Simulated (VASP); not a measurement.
# A VASP study of CmAs (PBEsol + U): structure first, properties next, part 2 of 5

What structure does CmAs take at this level, and what are its properties? The start is a cell from a database of measured crystal structures.

VASP 6.6.1, plane waves and PAW; the level of theory is named at each step.

Still holding for the runs below: The cell holds one magnetic atom, so no antiferromagnetic order fits into it. The k-mesh is coarse for a metal.

So far, moment of the cell, from the last line of the log (μB): step 2 (full relaxation (PBEsol + U)) 7.00. The relaxed cell has a = 5.896 Å (conventional setting).

**3. Single point with fields (PBEsol + U)**

Level of this step: PBEsol, DFT+U (Cm f 7 eV), spin-polarised from a ferromagnetic start (one magnetic atom a cell); plane waves and PAW (Cm, As) (VASP).

A single point on the relaxed cell gives a clean self-consistent state, with density, ELF and potential written out.

File INCAR:

```
SYSTEM = CmAs
PREC = Accurate
ENCUT = 400
EDIFF = 1E-06
NELM = 100
ISMEAR = -1
SIGMA = 0.05
LREAL = .FALSE.
ALGO = Normal
GGA = PS
ISPIN = 2
MAGMOM = 7 0
LDAU = .TRUE.
LDAUTYPE = 2
LDAUL = 3 -1
LDAUU = 7 0
LDAUJ = 0 0
LDAUPRINT = 1
LASPH = .TRUE.
LMAXMIX = 6
LORBIT = 11
LWAVE = .FALSE.
LCHARG = .TRUE.
ISIF = 2
LELF = .TRUE.
LVHAR = .TRUE.
```

File POSCAR:

```
CmAs
1.0
    0.0000000000      2.9477625755      2.9477625755
    2.9477625755      0.0000000000      2.9477625755
    2.9477625755      2.9477625755      0.0000000000
Cm As
1 1
Direct
    0.5000000000      0.5000000000      0.5000000000
    0.0000000000      0.0000000000      0.0000000000
```

File KPOINTS:

```
Automatic mesh
0
Gamma
6 6 6
0 0 0
```

PAW data sets: Cm and As (PBE family, release 64).

Launch:

```bash
$ mpirun -np 1 vasp_std
```

The program printed:

```text
[banner, memory and clock lines left out]
running    1 mpi-ranks, on    1 nodes
 distrk:  each k-point on    1 cores,    1 groups
 distr:  one band on    1 cores,    1 groups

 POSCAR found type information on POSCAR CmAs
 POSCAR found :  2 types and       2 ions
 [... a notice as in an earlier step ...]

 LDA part: xc-table for (Slater+PW92), standard interpolation
 POSCAR, INCAR and KPOINTS ok, starting setup
 FFT: planning ... GRIDC
 FFT: planning ... GRID_SOFT
 FFT: planning ... GRID
 WAVECAR not read
 entering main loop
       N       E                     dE             d eps       ncg     rms          rms(c)
DAV:   1     0.146712376677E+03    0.14671E+03   -0.95191E+03  1240   0.127E+03
DAV:   2     0.160444223415E+01   -0.14511E+03   -0.13772E+03  1497   0.249E+02
DAV:   3    -0.186751918954E+02   -0.20280E+02   -0.19710E+02  1375   0.954E+01
DAV:   4    -0.202485186442E+02   -0.15733E+01   -0.15659E+01  2117   0.211E+01
DAV:   5    -0.202653621072E+02   -0.16843E-01   -0.16836E-01  1459   0.209E+00    0.332E+01
DAV:   6    -0.244583509361E+02   -0.41930E+01   -0.17827E+01  1550   0.505E+01    0.285E+01
DAV:   7    -0.252984851007E+02   -0.84013E+00   -0.14184E+00  1709   0.949E+00    0.142E+01
DAV:   8    -0.244419265228E+02    0.85656E+00   -0.11211E+00  1656   0.122E+01    0.110E+01
DAV:   9    -0.251230994839E+02   -0.68117E+00   -0.17450E-01  1744   0.320E+00    0.641E+00
DAV:  10    -0.252186877862E+02   -0.95588E-01   -0.37598E-02  1985   0.155E+00    0.217E+00
DAV:  11    -0.252071183357E+02    0.11569E-01   -0.23014E-02  1732   0.135E+00    0.100E+00
DAV:  12    -0.252149281145E+02   -0.78098E-02   -0.39628E-03  1699   0.757E-01    0.214E-01
DAV:  13    -0.252151793226E+02   -0.25121E-03   -0.68532E-04  1601   0.190E-01    0.161E-01
DAV:  14    -0.252152112588E+02   -0.31936E-04   -0.12659E-04  1830   0.994E-02    0.435E-02
DAV:  15    -0.252152147288E+02   -0.34700E-05   -0.16562E-05  2074   0.283E-02    0.454E-02
DAV:  16    -0.252152149408E+02   -0.21203E-06   -0.20904E-06  1298   0.139E-02
   1 F= -.25215215E+02 E0= -.25213645E+02  d E =-.314021E-02  mag=     7.0028
```

Wall time 36 s (1 MPI rank of Intel Xeon Platinum 8375C at 2.90GHz (Ice Lake), shared host); peak memory 0.2 GiB.

From OUTCAR (step 3):

```text
  LATTYP: Found a face centered cubic cell.
 ALAT       =     5.8955251510

The static configuration has the point symmetry O_h .

 Found     16 irreducible k-points:

   NELECT =      23.0000    total number of electrons

atom =   1  type =  1  l = 3

 onsite density matrix

spin component  1

  0.9953  0.0000  0.0004  0.0000 -0.0000  0.0000  0.0000
  0.0000  0.9942 -0.0000 -0.0000  0.0000 -0.0000 -0.0000
  0.0004 -0.0000  0.9950  0.0000 -0.0000  0.0000  0.0000
  0.0000 -0.0000  0.0000  0.9956 -0.0000  0.0000  0.0000
 -0.0000  0.0000 -0.0000 -0.0000  0.9950  0.0000 -0.0004
  0.0000 -0.0000  0.0000  0.0000  0.0000  0.9947  0.0000
  0.0000 -0.0000  0.0000  0.0000 -0.0004  0.0000  0.9953

spin component  2

  0.0086  0.0000  0.0034 -0.0000  0.0000 -0.0000 -0.0000
  0.0000  0.0005 -0.0000 -0.0000 -0.0000 -0.0000 -0.0000
  0.0034 -0.0000  0.0068  0.0000  0.0000  0.0000 -0.0000
 -0.0000 -0.0000  0.0000  0.0112 -0.0000 -0.0000 -0.0000
  0.0000 -0.0000  0.0000 -0.0000  0.0068 -0.0000 -0.0034
 -0.0000 -0.0000  0.0000 -0.0000 -0.0000  0.0042 -0.0000
 -0.0000 -0.0000 -0.0000 -0.0000 -0.0034 -0.0000  0.0086

 occupancies and eigenvectors

  o =  0.0005  v =  0.0000  0.0000  0.0000  0.0000  0.0000  0.0000  0.0000 -0.0000  1.0000  0.0000  0.0000  0.0000  0.0000  0.0000      0.0000  0.0000  0.0000  0.0000  0.0000  0.0000  0.0000  0.0000  0.0000  0.0000  0.0000  0.0000  0.0000  0.0000
  o =  0.0042  v =  0.0000  0.0000  0.0000  0.0000  0.0000  0.0000  0.0000  0.0014 -0.0000 -0.0018  0.0000  0.0178  0.9997  0.0138      0.0000  0.0000  0.0000  0.0000  0.0000  0.0000  0.0000  0.0000  0.0000  0.0000  0.0000  0.0000  0.0000  0.0000
  o =  0.0042  v =  0.0000  0.0000  0.0000  0.0000  0.0000  0.0000  0.0000 -0.0041  0.0000  0.0053  0.0000 -0.7904  0.0226 -0.6122      0.0000  0.0000  0.0000  0.0000  0.0000  0.0000  0.0000  0.0000  0.0000  0.0000  0.0000  0.0000  0.0000  0.0000
  o =  0.0042  v =  0.0000  0.0000  0.0000  0.0000  0.0000  0.0000  0.0000 -0.6124 -0.0000  0.7905 -0.0000  0.0053  0.0022  0.0041      0.0000  0.0000  0.0000  0.0000  0.0000  0.0000  0.0000  0.0000  0.0000  0.0000  0.0000  0.0000  0.0000  0.0000
  o =  0.0112  v =  0.0000  0.0000  0.0000  0.0000  0.0000  0.0000  0.0000 -0.2936  0.0000 -0.2274 -0.0343  0.5682 -0.0000 -0.7335      0.0000  0.0000  0.0000  0.0000  0.0000  0.0000  0.0000  0.0000  0.0000  0.0000  0.0000  0.0000  0.0000  0.0000
  o =  0.0112  v =  0.0000  0.0000  0.0000  0.0000  0.0000  0.0000  0.0000 -0.7340  0.0000 -0.5686  0.0064 -0.2274  0.0000  0.2936      0.0000  0.0000  0.0000  0.0000  0.0000  0.0000  0.0000  0.0000  0.0000  0.0000  0.0000  0.0000  0.0000  0.0000
  o =  0.0112  v =  0.0000  0.0000  0.0000  0.0000  0.0000  0.0000  0.0000 -0.0054  0.0000 -0.0042  0.9994  0.0210 -0.0000 -0.0271      0.0000  0.0000  0.0000  0.0000  0.0000  0.0000  0.0000  0.0000  0.0000  0.0000  0.0000  0.0000  0.0000  0.0000
  o =  0.9942  v =  0.0000 -1.0000  0.0000 -0.0000  0.0000 -0.0000 -0.0000  0.0000  0.0000  0.0000  0.0000  0.0000  0.0000  0.0000      0.0000  0.0000  0.0000  0.0000  0.0000  0.0000  0.0000  0.0000  0.0000  0.0000  0.0000  0.0000  0.0000  0.0000
  o =  0.9947  v =  0.0000  0.0000  0.0000 -0.0000  0.0719 -0.9959  0.0557  0.0000  0.0000  0.0000  0.0000  0.0000  0.0000  0.0000      0.0000  0.0000  0.0000  0.0000  0.0000  0.0000  0.0000  0.0000  0.0000  0.0000  0.0000  0.0000  0.0000  0.0000
  o =  0.9947  v = -0.6124  0.0000  0.7906  0.0000 -0.0000  0.0000  0.0000  0.0000  0.0000  0.0000  0.0000  0.0000  0.0000  0.0000      0.0000  0.0000  0.0000  0.0000  0.0000  0.0000  0.0000  0.0000  0.0000  0.0000  0.0000  0.0000  0.0000  0.0000
  o =  0.9947  v =  0.0000 -0.0000  0.0000 -0.0000  0.7873  0.0909  0.6098  0.0000  0.0000  0.0000  0.0000  0.0000  0.0000  0.0000      0.0000  0.0000  0.0000  0.0000  0.0000  0.0000  0.0000  0.0000  0.0000  0.0000  0.0000  0.0000  0.0000  0.0000
  o =  0.9956  v =  0.0000  0.0000  0.0000 -0.9988 -0.0300  0.0000  0.0387  0.0000  0.0000  0.0000  0.0000  0.0000  0.0000  0.0000      0.0000  0.0000  0.0000  0.0000  0.0000  0.0000  0.0000  0.0000  0.0000  0.0000  0.0000  0.0000  0.0000  0.0000
  o =  0.9956  v =  0.0000 -0.0000 -0.0000  0.0490 -0.6116  0.0000  0.7896  0.0000  0.0000  0.0000  0.0000  0.0000  0.0000  0.0000      0.0000  0.0000  0.0000  0.0000  0.0000  0.0000  0.0000  0.0000  0.0000  0.0000  0.0000  0.0000  0.0000  0.0000
  o =  0.9956  v = -0.7906 -0.0000 -0.6124 -0.0000  0.0000 -0.0000 -0.0000  0.0000  0.0000  0.0000  0.0000  0.0000  0.0000  0.0000      0.0000  0.0000  0.0000  0.0000  0.0000  0.0000  0.0000  0.0000  0.0000  0.0000  0.0000  0.0000  0.0000  0.0000

 E-fermi :   7.1612

 spin component 1
 k-point     1 :       0.0000    0.0000    0.0000
  band No.  band energies     occupation
    ...
      8       1.0806      1.00000
      9       1.2109      1.00000
     10       1.3652      1.00000
     11       1.3652      1.00000
     12       1.3652      1.00000
     13       8.1294      0.00000
     14       8.1294      0.00000
     15       8.1294      0.00000
     16       8.3383      0.00000
     17       8.3383      0.00000
    ...

 k-point     2 :       0.1667    0.0000    0.0000
  band No.  band energies     occupation
    ...
     11       1.3329      1.00000
     12       1.3668      1.00000
     13       5.8633      1.00000
     14       6.6613      0.99995
     15       6.6613      0.99995
     16       8.8489      0.00000
     17       8.9160      0.00000
     18       8.9160      0.00000
     19      11.2635      0.00000

 k-point     3 :       0.3333    0.0000    0.0000
  band No.  band energies     occupation
    ...
     11       1.2828      1.00000
     12       1.3698      1.00000
     13       3.6648      1.00000
     14       5.4355      1.00000
     15       5.4355      1.00000
     16       9.5771      0.00000
     17      10.1523      0.00000
     18      10.1523      0.00000
     19      13.4730      0.00000

 k-point     4 :       0.5000    0.0000    0.0000
  band No.  band energies     occupation
    ...
     11       1.3713      1.00000
     12       1.4666      1.00000
     13       2.5101      1.00000
     14       4.9904      1.00000
     15       4.9904      1.00000
     16      11.1577      0.00000
     17      11.1577      0.00000
     18      11.2386      0.00000
     19      11.2390      0.00000

  Total       -0.0057655     -0.0057655     -0.0057655     -0.0000000      0.0000000     -0.0000000
  in kB       -0.1803178     -0.1803178     -0.1803178     -0.0000000      0.0000000     -0.0000000
  external PRESSURE =      -0.1803178 kB  Pullay stress =       0.0000000 kB

  energy-cutoff  :      400.00
  volume of cell :       51.23
      direct lattice vectors                 reciprocal lattice vectors
     0.000000000  2.947762576  2.947762576    -0.169620174  0.169620174  0.169620174
     2.947762576  0.000000000  2.947762576     0.169620174 -0.169620174  0.169620174
     2.947762576  2.947762576  0.000000000     0.169620174  0.169620174 -0.169620174

  FREE ENERGIE OF THE ION-ELECTRON SYSTEM (eV)
  ---------------------------------------------------
  free  energy   TOTEN  =       -25.2152149408 eV

  energy  without entropy=      -25.2120747262  energy(sigma->0) =      -25.21364483

[... 9 parts as in an earlier step ...]

[... 9 further parts left out ...]
```

With spin, VASP writes an ELF for each channel.

This step gave:

```yaml
scf_cycles: 16
pressure: -0.01803 GPa
```

Valence electrons inside each PAW sphere by angular momentum. Sphere charges, by row:

| atom | s (e) | p (e) | d (e) | f (e) | tot (e) |
| --- | --- | --- | --- | --- | --- |
| Cm1 | 2.157 | 6.238 | 0.759 | 6.994 | 16.15 |
| As2 | 1.211 | 1.646 | 0.017 | 0 | 2.874 |

Spin density in the ac plane of the conventional cell at fractional y = 0.000, with atoms of Cm and As within 0.2 Å of it.

Ten even steps from '_' (0.0 e/Å³) to '@' (4.3 e/Å³), each cell a mean:
```
____________--##%%++..__________
____________..--==::____________
________________..______________
________________________________
________________________________
::..__________________________..
**--..______________________::++
@@**::____________________..==%%
%%++..______________________--##
==::________________________..--
..______________________________
________________________________
________________________________
______________..::..____________
____________::++**--..__________
__________..==%%@@**::__________
```
Columns run along a (5.9 Å), rows up along c (5.9 Å), edges of the conventional cell, whose origin can differ from the input's. Atoms in or near the plane, at fractional coordinates: Cm at (0.50, 0.00), Cm at (0.00, 0.50), As at (0.00, 0.00), As at (0.50, 0.50).

ELF of up spins in the ac plane of the conventional cell at fractional y = 0.000, with atoms of Cm and As within 0.2 Å of it. It is the smooth field of the valence electrons, not physical close to the nuclei.

Ten even steps from '0' (0.11) to '9' (0.81), each cell a mean:
```
6896148879623997
9996126887303899
9874002443102689
3321001111001233
2100146666530002
6520279999850136
9851389889961379
5962399658961487
7962399768961488
8730389999961268
4310268998740024
1100123333210011
6653000221001466
9985013665202799
8996137998513898
5896148759623996
```
Columns run along a (5.9 Å), rows up along c (5.9 Å), edges of the conventional cell, whose origin can differ from the input's. Atoms in or near the plane, at fractional coordinates: Cm at (0.50, 0.00), Cm at (0.00, 0.50), As at (0.00, 0.00), As at (0.50, 0.50).

Electrostatic potential energy in the ac plane of the conventional cell at fractional y = 0.000, with atoms of Cm and As within 0.2 Å of it. With pseudopotentials it is smooth inside the atoms' cores, unlike the true potential.

Ten even steps from '_' (-115 eV) to '@' (2 eV), each cell a mean:
```
##**%%@@@@%%==____::**@@@@@@****
**##@@@@@@%%##==--++%%@@@@@@%%**
@@@@@@@@@@@@%%%%%%%%@@@@@@@@@@@@
@@@@@@@@@@@@@@@@@@@@@@@@@@@@@@@@
@@@@@@@@@@@@@@@@@@@@@@@@@@@@@@@@
**##%%@@@@@@@@%%##%%@@@@@@@@%%**
..==##@@@@@@##******%%@@@@%%++::
__..**@@@@@@**##%%**##@@@@%%--__
__::**@@@@@@****##**%%@@@@%%==__
--++%%@@@@@@%%****##@@@@@@%%##==
%%%%@@@@@@@@@@@@@@@@@@@@@@@@%%%%
@@@@@@@@@@@@@@@@@@@@@@@@@@@@@@@@
@@@@@@@@@@@@@@@@@@@@@@@@@@@@@@@@
##%%@@@@@@@@%%****##%%@@@@@@@@%%
****%%@@@@%%++::..==##@@@@@@##**
%%**##@@@@%%--____..**@@@@@@**##
```
Columns run along a (5.9 Å; values clipped at the 3rd and 97th percentile), rows up along c (5.9 Å), edges of the conventional cell, whose origin can differ from the input's. Atoms in or near the plane, at fractional coordinates: Cm at (0.50, 0.00), Cm at (0.00, 0.50), As at (0.00, 0.00), As at (0.50, 0.50).

In this run the pressure is -0.02 GPa, small enough to go on.

(Continued in part 3 of 5.)

[Lines on the potential files, build, host, timing and source positions are cut from VASP's logs without a mark.]

[Logs are printed without paths, hosts, clocks, repeated set-up lines and the standing remarks that a program may print on its own settings, such as how far it seeks lower states.]

[Hosts, paths, dates, database ids (printed as entryN), source tags and the programs' standing remarks are cut or masked in the printed files.]

[A measured line is paired with the nearest computed mode of its activity, which favours agreement.]

[In band tables of VASP the shares of atoms and orbitals are scaled to a sum of 1 inside the atoms' spheres.]
